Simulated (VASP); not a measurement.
# Sr2HfTiO6 (P4/mmm) in VASP: single point with PBEsol

Aim: the single point of Sr2HfTiO6 with PBEsol.

Program: VASP 6.6.1. These are calculated values, not measurements. Logs are shortened: lines on timing, memory, paths and dates and some standing lists are left out, and cuts for length are marked.

### Step 1. Starting point

Symmetry: P4/mmm, No. 123, tetragonal system. Conventional cell: a = 4.019 Å, b = 4.019 Å, c = 7.967 Å, α = 90.00°, β = 90.00°, γ = 90.00°. Sr (site symmetry 4mm) has 12 O at 2.76 to 2.90 Å as nearest neighbours. Around O (site symmetry 4mm) lie 1 Ti at 1.91 Å and 1 Hf at 2.08 Å. O (site symmetry mmm) has 2 Ti at 2.01 Å as nearest neighbours. Around O (site symmetry mmm) lie 2 Hf at 2.01 Å. Around Ti (site symmetry 4/mmm) lie 6 O at 1.91 to 2.01 Å. Hf (site symmetry 4/mmm) has 6 O at 2.01 to 2.08 Å as nearest neighbours.

The cell was built by a generator and needn't be a form met in nature.

### Step 2. Single point, PBEsol

INCAR

```
SYSTEM = Sr2HfTiO6
  PREC = Accurate
  ENCUT = 520
  EDIFF = 1E-6
  ISMEAR = 0
  SIGMA = 0.01
  LREAL = .False.
  LASPH = .True.
  NELM = 100
  ALGO = Normal
  ISIF = 2
  LWAVE = .False.
  LCHARG = .True.
  GGA = PS
  LELF = .True.
  LVHAR = .True.
  NBANDS = 50
```

KPOINTS

```
Automatic mesh
0
Gamma
  6 6 4
  0 0 0
```

POSCAR

```
Sr2HfTiO6
1.0
    4.0188121773      0.0000000000      0.0000000000
    0.0000000000      4.0188121773      0.0000000000
    0.0000000000      0.0000000000      7.9666258166
Sr O Ti Hf
2 6 1 1
Direct
    0.0000000000      0.0000000000      0.1323844697
    0.0000000000      0.0000000000      0.6066627447
    0.5000000000      0.5000000000      0.1300361873
    0.5000000000      0.0000000000      0.3695236072
    0.0000000000      0.5000000000      0.3695236072
    0.5000000000      0.5000000000      0.6090110272
    0.5000000000      0.0000000000      0.8695236072
    0.0000000000      0.5000000000      0.8695236072
    0.5000000000      0.5000000000      0.3695236072
    0.5000000000      0.5000000000      0.8695236072
```

Potentials or basis: VASP PAW PBE potentials, release 64 (Sr_sv, O, Ti_sv, Hf_pv).

Started as:

```
> cat potpaw_PBE.64/Sr_sv/POTCAR potpaw_PBE.64/O/POTCAR potpaw_PBE.64/Ti_sv/POTCAR potpaw_PBE.64/Hf_pv/POTCAR > POTCAR
> mpirun -np 1 vasp_std > vasp.out
```

OUTCAR:

```text
SYSTEM = Sr2HfTiO6
   PREC = Accurate
   ENCUT = 520
   EDIFF = 1E-6
   ISMEAR = 0
   LREAL = .False.
   LASPH = .True.
   NELM = 100
   ISIF = 2
   GGA = PS

 ion  position               nearest neighbor table
   1  0.000  0.000  0.132-   4 2.76   5 2.76   5 2.76   4 2.76   3 2.84   3 2.84   3 2.84   3 2.84
                             7 2.90   8 2.90   7 2.90   8 2.90   9 3.41   9 3.41   9 3.41   9 3.41
   2  0.000  0.000  0.607-   4 2.76   5 2.76   5 2.76   4 2.76   6 2.84   6 2.84   6 2.84   6 2.84
                             7 2.90   8 2.90   7 2.90   8 2.90   9 3.41   9 3.41   9 3.41   9 3.41
   3  0.500  0.500  0.130-   9 1.91  10 2.08   1 2.84   1 2.84   1 2.84   1 2.84
   4  0.500  0.000  0.370-   9 2.01   9 2.01   1 2.76   2 2.76   1 2.76   2 2.76
   5  0.000  0.500  0.370-   9 2.01   9 2.01   1 2.76   1 2.76   2 2.76   2 2.76
   6  0.500  0.500  0.609-   9 1.91  10 2.08   2 2.84   2 2.84   2 2.84   2 2.84
   7  0.500  0.000  0.870-  10 2.01  10 2.01   1 2.90   2 2.90   1 2.90   2 2.90
   8  0.000  0.500  0.870-  10 2.01  10 2.01   1 2.90   1 2.90   2 2.90   2 2.90
   9  0.500  0.500  0.370-   3 1.91   6 1.91   5 2.01   4 2.01   4 2.01   5 2.01   1 3.41   2 3.41
                             1 3.41   1 3.41   2 3.41   2 3.41   1 3.41   2 3.41
  10  0.500  0.500  0.870-   7 2.01   8 2.01   7 2.01   8 2.01   6 2.08   3 2.08   1 3.53   2 3.53
                             1 3.53   1 3.53   2 3.53   2 3.53   1 3.53   2 3.53

  LATTYP: Found a simple tetragonal cell.
 ALAT       =     4.0188121773
 C/A-ratio  =     1.9823334521

  Lattice vectors:

 A1 = (   4.0188121773,   0.0000000000,   0.0000000000)
 A2 = (   0.0000000000,   4.0188121773,   0.0000000000)
 A3 = (   0.0000000000,   0.0000000000,   7.9666258166)

Analysis of symmetry for initial positions (statically):
=====================================================================
 Subroutine PRICEL returns:
 Original cell was already a primitive cell.

 Routine SETGRP: Setting up the symmetry group for a
 simple tetragonal supercell.

 Subroutine GETGRP returns: Found 16 space group operations
 (whereof  8 operations were pure point group operations)
 out of a pool of 16 trial point group operations.

The static configuration has the point symmetry C_4v.
 The point group associated with its full space group is D_4h.

Analysis of symmetry for dynamics (positions and initial velocities):
=====================================================================
 Subroutine PRICEL returns:
 Original cell was already a primitive cell.

 Routine SETGRP: Setting up the symmetry group for a
 simple tetragonal supercell.

 Subroutine GETGRP returns: Found 16 space group operations
 (whereof  8 operations were pure point group operations)
 out of a pool of 16 trial point group operations.

The dynamic configuration has the point symmetry C_4v.
 The point group associated with its full space group is D_4h.

 Subroutine INISYM returns: Found 16 space group operations
 (whereof  8 operations are pure point group operations),
 and found     1 'primitive' translations

----------------------------------------------------------------------------------------

                                     Primitive cell

  volume of cell :     128.6678

  direct lattice vectors                    reciprocal lattice vectors
     4.018812177  0.000000000  0.000000000     0.248829743  0.000000000  0.000000000
     0.000000000  4.018812177  0.000000000     0.000000000  0.248829743  0.000000000
     0.000000000  0.000000000  7.966625817     0.000000000  0.000000000  0.125523656

  length of vectors
     4.018812177  4.018812177  7.966625817     0.248829743  0.248829743  0.125523656

  position of ions in fractional coordinates (direct lattice)
     0.000000000  0.000000000  0.132384470
     0.000000000  0.000000000  0.606662745
     0.500000000  0.500000000  0.130036187
     0.500000000  0.000000000  0.369523607
     0.000000000  0.500000000  0.369523607
     0.500000000  0.500000000  0.609011027
     0.500000000  0.000000000  0.869523607
     0.000000000  0.500000000  0.869523607
     0.500000000  0.500000000  0.369523607
     0.500000000  0.500000000  0.869523607

  ion indices of the primitive-cell ions
   primitive index   ion index
                 1           1
                 2           2
                 3           3
                 4           4
                 5           5
                 6           6
                 7           7
                 8           8
                 9           9
                10          10

----------------------------------------------------------------------------------------

 KPOINTS: Automatic mesh

Automatic generation of k-mesh.
 Grid dimensions read from file:
 generate k-points for:    6    6    4

 Generating k-lattice:

  Cartesian coordinates                     Fractional coordinates (reciprocal lattice)
     0.041471624  0.000000000  0.000000000     0.166666667  0.000000000  0.000000000
     0.000000000  0.041471624  0.000000000     0.000000000  0.166666667  0.000000000
     0.000000000  0.000000000  0.031380914     0.000000000  0.000000000  0.250000000

  Length of vectors
     0.041471624  0.041471624  0.031380914

  Shift w.r.t. Gamma in fractional coordinates (k-lattice)
     0.000000000  0.000000000  0.000000000

 Subroutine IBZKPT returns following result:
 ===========================================

 Found     30 irreducible k-points:

 Following reciprocal coordinates:
            Coordinates               Weight
  0.000000  0.000000  0.000000      1.000000
  0.166667  0.000000  0.000000      4.000000
  0.333333  0.000000  0.000000      4.000000
  0.500000  0.000000  0.000000      2.000000
  0.166667  0.166667  0.000000      4.000000
  0.333333  0.166667  0.000000      8.000000
[... 16 lines left out ...]
  0.333333  0.000000  0.500000      4.000000
  0.500000  0.000000  0.500000      2.000000
 [... further k-points ...]
   k-points           NKPTS =     30   k-points in BZ     NKDIM =     30   number of bands    NBANDS=     50
   number of dos      NEDOS =    301   number of ions     NIONS =     10
   total plane-waves  NPLWV =  54000
   dimension x,y,z NGX =    30 NGY =   30 NGZ =   60
   dimension x,y,z NGXF=    60 NGYF=   60 NGZF=  120
   ions per type =               2   6   1   1
   NGX,Y,Z   is equivalent  to a cutoff of  12.41, 12.41, 12.52 a.u.
   NGXF,Y,Z  is equivalent  to a cutoff of  24.82, 24.82, 25.04 a.u.
 SYSTEM =  Sr2HfTiO6
   PREC   = accura    normal or accurate (medium, high low for compatibility)
   ISTART =      0    job   : 0-new  1-cont  2-samecut
   ICHARG =      2    charge: 1-file 2-atom 10-const
   ISPIN  =      1    spin polarized calculation?
   LNONCOLLINEAR =      F non collinear calculations
   LSORBIT =      F    spin-orbit coupling
   LASPH  =      T    aspherical Exc in radial PAW
   ENCUT  =  520.0 eV  38.22 Ry    6.18 a.u.   7.47  7.47 14.81*2*pi/ulx,y,z
   NELM   =    100;   NELMIN=  2; NELMDL= -5     # of ELM steps
   EDIFF  = 0.1E-05   stopping-criterion for ELM
   LREAL  =      F    real-space projection
   EDIFFG = 0.1E-04   stopping-criterion for IOM
   NSW    =      0    number of steps for IOM
   IBRION =     -1    ionic relax: 0-MD 1-quasi-New 2-CG
   NFREE  =      0    steps in history (QN), initial steepest desc. (CG)
   ISIF   =      2    stress and relaxation
   ISYM   =      2    0-nonsym 1-usesym 2-fastsym
   POTIM  = 0.5000    time-step for ionic-motion
   TEBEG  =    0.0;   TEEND  =   0.0 temperature during run
   PSTRESS=    0.0 pullay stress
   NELECT =      78.0000    total number of electrons
   NUPDOWN=      -1.0000    fix difference up-down
   EMIN   =  10.00;   EMAX   =-10.00  energy-range for DOS
   EFERMI =   0.00;   METHOD = LEGACY
   ISMEAR =     0;   SIGMA  =   0.01  broadening in eV -4-tet -1-fermi 0-gaus
   EFERMI_NEDOS =   21; number of points for ismear=-14 and -15
   IALGO  =     38    algorithm
   IMIX   =      4    mixing-type and parameters
     AMIX     =   0.40;   BMIX     =  1.00
     AMIX_MAG =   1.60;   BMIX_MAG =  1.00
  volume/ion in A,a.u.               =      12.87        86.83
  Fermi-wavevector in a.u.,A,eV,Ry     =   1.385532  2.618275 26.119072  1.919698
  Thomas-Fermi vector in A             =   2.509933
   LORBIT       =      0    0 simple, 1 ext, 2 COOP (PROOUT), +10 PAW based schemes
   GGA     = PS    functional components
   LHFCALC =     F    Hartree Fock is set to
   AEXX    =    0.0000 exact exchange contribution
   IVDW    =     0    specifies the selected vdW correction
   LEPSILON=     F    determine dielectric tensor
   LRPA    =     F    only Hartree local field effects (RPA)
 non-spin polarized calculation
 Gauss-broadening in eV      SIGMA  =   0.01
  energy-cutoff  :      520.00
  volume of cell :      128.67
 maximum number of plane-waves:      3510
 NGX is ok and might be reduce to    30
   NGX = 15   NGY = 15   NGZ = 29

 number of electron      77.9999968 magnetization

 Free energy of the ion-electron system (eV)
  ---------------------------------------------------
  ext. energy  EPLUGINS =         0.00000000
  ---------------------------------------------------
  free energy    TOTEN  =       -86.95944525 eV

  energy without entropy =      -86.95944525  energy(sigma->0) =      -86.95944525

 E-fermi :   3.2658     XC(G=0): -11.2432

 val. band max:        3.1479184068   @ k =   0.5000   0.5000   0.0000
 cond. band min:       4.9554727579   @ k =   0.0000   0.0000   0.0000
 fundamental gap:      1.8075543510
 Fermi energy:         3.2657511572

 k-point     1 :       0.0000    0.0000    0.0000
  band No.  band energies     occupation
      1     -53.1128      2.00000
      2     -29.8040      2.00000
      3     -29.8021      2.00000
      4     -29.4893      2.00000
      5     -29.4533      2.00000
      6     -29.4533      2.00000
[... 42 lines left out ...]
     49       8.5352      0.00000
     50       8.5352      0.00000
[... 1217 lines left out ...]
     49      10.5931      0.00000
     50      10.8026      0.00000

 [... further k-points ...]

------------------------ aborting loop because EDIFF is reached ----------------------------------------

  FORCE on cell =-STRESS in cart. coord.  units (eV):
  Direction    XX          YY          ZZ          XY          YZ          ZX
  --------------------------------------------------------------------------------------
  -------------------------------------------------------------------------------------
  Total       -0.3546780     -0.3546780     -0.2799495      0.0000000      0.0000000      0.0000000
  in kB       -4.4164676     -4.4164676     -3.4859442      0.0000000      0.0000000      0.0000000
  external PRESSURE =      -4.1062931 kB  Pullay stress =       0.0000000 kB

 VOLUME and BASIS-vectors are now :
 -----------------------------------------------------------------------------
  energy-cutoff  :      520.00
  volume of cell :      128.67
      direct lattice vectors                 reciprocal lattice vectors
     4.018812177  0.000000000  0.000000000     0.248829743  0.000000000  0.000000000
     0.000000000  4.018812177  0.000000000     0.000000000  0.248829743  0.000000000
     0.000000000  0.000000000  7.966625817     0.000000000  0.000000000  0.125523656

 POSITION                                       TOTAL-FORCE (eV/Angst)
 -----------------------------------------------------------------------------------
      0.00000      0.00000      1.05466        -0.000000     -0.000000     -0.022299
      0.00000      0.00000      4.83306         0.000000     -0.000000      0.022299
      2.00941      2.00941      1.03595         0.000000      0.000000     -0.181443
      2.00941      0.00000      2.94386         0.000000     -0.000000     -0.000000
      0.00000      2.00941      2.94386         0.000000      0.000000     -0.000000
      2.00941      2.00941      4.85176         0.000000     -0.000000      0.181443
      2.00941      0.00000      6.92717         0.000000     -0.000000     -0.000000
      0.00000      2.00941      6.92717        -0.000000      0.000000     -0.000000
      2.00941      2.00941      2.94386         0.000000     -0.000000     -0.000000
      2.00941      2.00941      6.92717         0.000000     -0.000000     -0.000000
 -----------------------------------------------------------------------------------
    total drift:                                0.000000      0.000000     -0.000005

  FREE ENERGIE OF THE ION-ELECTRON SYSTEM (eV)
  ---------------------------------------------------
  free  energy   TOTEN  =       -86.9594452493 eV

  energy  without entropy=      -86.9594452493  energy(sigma->0) =      -86.95944525
```

Wall time 3.4 min (1 thread of AMD EPYC 7R13 (Zen 3), shared host); peak memory 0.3 GiB.

Results:

```
Free energy            : -86.9594 eV
Pressure               : -0.4 GPa
Largest force          : 0.181 eV/Å
Band gap on the k mesh : 1.81 eV, indirect (least direct gap 2.11 eV)
```

Forces in eV/Å, atoms in the order of the input:
```
Sr   0.000  0.000 -0.022
Sr   0.000  0.000  0.022
O    0.000  0.000 -0.181
O    0.000  0.000  0.000
O    0.000  0.000  0.000
O    0.000  0.000  0.181
O    0.000  0.000  0.000
O    0.000  0.000  0.000
Ti   0.000  0.000  0.000
Hf   0.000  0.000  0.000
```

Levels at points of the mesh, in eV from the valence-band top:
| k point | band 36 | band 37 | band 38 | band 39 | band 40 | band 41 | band 42 | band 43 |
| --- | --- | --- | --- | --- | --- | --- | --- | --- |
| (0.00, 0.00, 0.00) | -0.61 | -0.39 | -0.30 | -0.30 | 1.81 | 2.43 | 2.43 | 3.96 |
| (0.50, 0.00, 0.00) | -1.21 | -0.66 | -0.54 | -0.10 | 2.63 | 3.49 | 3.80 | 4.61 |
| (0.50, 0.50, 0.00) | -0.18 | -0.03 | -0.03 | 0.00 | 3.92 | 3.92 | 4.00 | 6.31 |
| (0.00, 0.00, 0.50) | -0.61 | -0.61 | -0.40 | -0.40 | 1.81 | 3.02 | 3.02 | 3.96 |
| (0.50, 0.00, 0.50) | -1.22 | -0.80 | -0.75 | -0.45 | 3.08 | 3.49 | 3.71 | 4.75 |
| (0.50, 0.50, 0.50) | -0.57 | -0.57 | -0.17 | -0.01 | 3.90 | 3.90 | 4.00 | 6.70 |

Caveat: the PAW data sets were made with another functional, which shifts forces and pressure a little; spin-orbit coupling is left out, which moves the levels of the heavy elements. A k mesh can miss the band edges.
